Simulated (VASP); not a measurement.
All values below come from PBE GGA, VASP's PBE PAW potentials (set 64) (plane waves; VASP).

VASP input:

POSCAR:
```
ReS
1
    0.0000000000     2.4911560000     2.4911560000
    2.4911560000     0.0000000000     2.4911560000
    2.4911560000     2.4911560000     0.0000000000
S Re
1 1
Direct
  0.0000000000   0.0000000000   0.0000000000
  0.5000000000   0.5000000000   0.5000000000
```

**KPOINTS**
```
Automatic mesh
0
G
  8 8 8
0 0 0
```

**INCAR**
```
SYSTEM = ReS
PREC = Accurate; ENCUT = 400; LREAL = .FALSE.
LASPH = .TRUE.; NELECT = 13.02
EDIFF = 1E-6; NELM = 100; ALGO = Normal
LMAXMIX = 6
ISMEAR = 0; SIGMA = 0.05
GGA = PE
ISIF = 2
LWAVE = .FALSE.; LCHARG = .FALSE.
```

POTCAR, in this order: S Re (PBE.64 set). Program: vasp_std.

The resulting files:

### OSZICAR
```
       N       E                     dE             d eps       ncg     rms          rms(c)
DAV:   1     0.306944564011E+02    0.30694E+02   -0.51572E+03   928   0.118E+03
DAV:   2    -0.125581894558E+02   -0.43253E+02   -0.40919E+02   938   0.248E+02
DAV:   3    -0.148095655493E+02   -0.22514E+01   -0.20536E+01  1068   0.583E+01
DAV:   4    -0.149017879215E+02   -0.92222E-01   -0.65329E-01  1024   0.663E+00
DAV:   5    -0.149038380271E+02   -0.20501E-02   -0.20249E-02   938   0.702E-01    0.256E+01
DAV:   6    -0.143483277003E+02    0.55551E+00   -0.31338E+00   984   0.423E+01    0.102E+01
DAV:   7    -0.143165090361E+02    0.31819E-01   -0.19053E-01   954   0.827E+00    0.577E+00
DAV:   8    -0.143067366795E+02    0.97724E-02   -0.41916E-02  1044   0.493E+00    0.381E-01
DAV:   9    -0.143065493500E+02    0.18733E-03   -0.12790E-03   968   0.948E-01    0.242E-01
DAV:  10    -0.143065524656E+02   -0.31156E-05   -0.15351E-04   922   0.138E-01    0.301E-02
DAV:  11    -0.143065465383E+02    0.59273E-05   -0.99075E-06   924   0.846E-02    0.139E-02
DAV:  12    -0.143065465874E+02   -0.49077E-07   -0.19252E-07   404   0.104E-02
   1 F= -.14306547E+02 E0= -.14302715E+02  d E =-.766312E-02
```

OUTCAR:
```
------------------------ aborting loop because EDIFF is reached ----------------------------------------
  FORCE on cell =-STRESS in cart. coord.  units (eV):
  Direction    XX          YY          ZZ          XY          YZ          ZX
  --------------------------------------------------------------------------------------
  Total       -0.8273766     -0.8273766     -0.8273766     -0.0000000     -0.0000000      0.0000000
  in kB      -42.8727209    -42.8727209    -42.8727209     -0.0000000     -0.0000000      0.0000000
  external PRESSURE =     -42.8727209 kB  Pullay stress =       0.0000000 kB
  volume of cell :       30.92
      direct lattice vectors                 reciprocal lattice vectors
     0.000000000  2.491156000  2.491156000    -0.200710032  0.200710032  0.200710032
     2.491156000  0.000000000  2.491156000     0.200710032 -0.200710032  0.200710032
     2.491156000  2.491156000  0.000000000     0.200710032  0.200710032 -0.200710032
 POSITION                                       TOTAL-FORCE (eV/Angst)
 -----------------------------------------------------------------------------------
      0.00000      0.00000      0.00000        -0.000000      0.000000     -0.000000
      2.49116      2.49116      2.49116         0.000000      0.000000      0.000000
 -----------------------------------------------------------------------------------
    total drift:                                0.000000     -0.000000     -0.000000
  FREE ENERGIE OF THE ION-ELECTRON SYSTEM (eV)
  ---------------------------------------------------
  free  energy   TOTEN  =       -14.3065465874 eV

  energy  without entropy=      -14.2988834651  energy(sigma->0) =      -14.30271503
```
(Selected blocks of OUTCAR.)

OUTCAR:
```
 val. band max:        8.6606193196   @ k =   0.2500   0.1250   0.0000

 cond. band min:       8.6630849695   @ k =  -0.2500   0.2500   0.0000


 Fermi energy:         8.6619021120

 k-point     1 :       0.0000    0.0000    0.0000
  band No.  band energies     occupation
      1      -8.0746      2.00000
      2       5.6155      2.00000
      3       5.6155      2.00000
      4       5.6155      2.00000
      5       5.9616      2.00000
      6       5.9616      2.00000
      7       5.9616      2.00000
      8       6.3275      2.00000
      9       6.3275      2.00000
     10      10.7504      0.00000

 k-point     2 :       0.1250    0.0000    0.0000
  band No.  band energies     occupation
      1      -7.8454      2.00000
      2       3.9595      2.00000
      3       4.2849      2.00000
      4       4.2849      2.00000
      5       6.2614      2.00000
      6       6.2614      2.00000
      7       6.7082      2.00000
      8       7.9565      2.00000
      9       7.9565      2.00000
     10      11.8234      0.00000

 k-point     3 :       0.2500    0.0000    0.0000
  band No.  band energies     occupation
      1      -7.2162      2.00000
      2       1.8728      2.00000
      3       3.0935      2.00000
      4       3.0935      2.00000
      5       6.9669      2.00000
      6       6.9669      2.00000
      7       7.2745      2.00000
      8      10.1167      0.00000
      9      10.1167      0.00000
     10      13.4160      0.00000

 k-point     4 :       0.3750    0.0000    0.0000
  band No.  band energies     occupation
      1      -6.4108      2.00000
      2       0.1446      2.00000
      3       2.3582      2.00000
      4       2.3582      2.00000
      5       7.8757      2.00000
      6       7.8757      2.00000
      7       8.1066      2.00000
      8      12.2253      0.00000
      9      12.2253      0.00000
     10      12.3203      0.00000

 k-point     5 :       0.5000    0.0000    0.0000
...
```

The cell is charged, with a uniform compensating background. Unless said otherwise, spin-orbit coupling is left out, though it shifts the bands of the heavy elements here.

The structure was generated: ReS was put into the rocksalt type (Fm-3m), which need not be its known phase. The cell was not relaxed at this level. The run is one of a series of settings (NELECT = 13.02 against the base run), some of them coarse on purpose. The electron count is fractional (13.02) and the run is not spin-polarised, so some bands must be partly filled and the cell comes out as a metal.
